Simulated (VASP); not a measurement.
An input for the unnamed code (written as the equivalent of a VASP run, and not itself run):

Unnamed-code input:
```yaml
crystal:
  lattice:
    - [4.1956800, 0.0000000, 0.0000000]
    - [-2.0978400, 3.6335650, 0.0000000]
    - [0.0000000, 0.0000000, 7.1057300]
  atoms:
    - { symbol: Mg, position: [-0.0123540, -0.0018200, 0.0029440] }
    - { symbol: I, position: [0.3367350, 0.6690170, 0.2315730] }
    - { symbol: I, position: [0.6756190, 0.3328030, 0.7654830] }
kpoints:
  mp_grid: { grid: [5, 5, 3] }
hamiltonian:
  xc: pbe
  pseudopotentials: { kind: paw }
scf:
  occupations: { method: gaussian, width: 0.01 }
  max_iter: 100
output: { forces: true, stress: true, eigenvalues: true }
```

Write the VASP files for the same calculation (PBE).

Several could match; the one computed here: 
### INCAR
```
GGA  =  PE   ! PBE
LWAVE  =  .False.
SYSTEM  =  MgI2
LCHARG  =  .False.
PREC  =  Accurate
ISIF  =  2
NELM  =  100   ! most electronic steps
LASPH  =  .True.   ! aspherical one-centre terms
LREAL  =  .False.   ! projection in real space or not
ALGO  =  Normal   ! blocked Davidson
EDIFF  =  1E-6
LMAXMIX  =  4
ISMEAR  =  0   ! Gaussian
ENCUT  =  300   ! plane-wave cut-off (eV)
SIGMA  =  0.01
```

**POSCAR**
```
MgI2
7.105730
  0.5904643154   0.0000000000   0.0000000000
 -0.2952321577   0.5113570316   0.0000000000
  0.0000000000   0.0000000000   1.0000000000
Mg I
1 2
Cart
 -0.0067572736  -0.0009306698   0.0029440000
  0.0013146688   0.3421065472   0.2315730000
  0.3006747625   0.1701811542   0.7654830000
```

File KPOINTS:
```
K-points
0
G
 5 5 3
```

POTCAR, in this order: Mg I (PBE.64 set). Program: vasp_std.

What does not carry over: each code has its own PAW files, so the cut-off isn't converted (ENCUT is set for VASP's; basis.ecutwfc is left out, and the unnamed code then takes the one that its files recommend); the unnamed code stops its SCF on the density residual and VASP on the energy change (EDIFF).

The structure comes from a computed database's MgI2 entry; how it stands against other phases isn't given here. The cell was not relaxed at this level, atoms are displaced from their ideal sites.
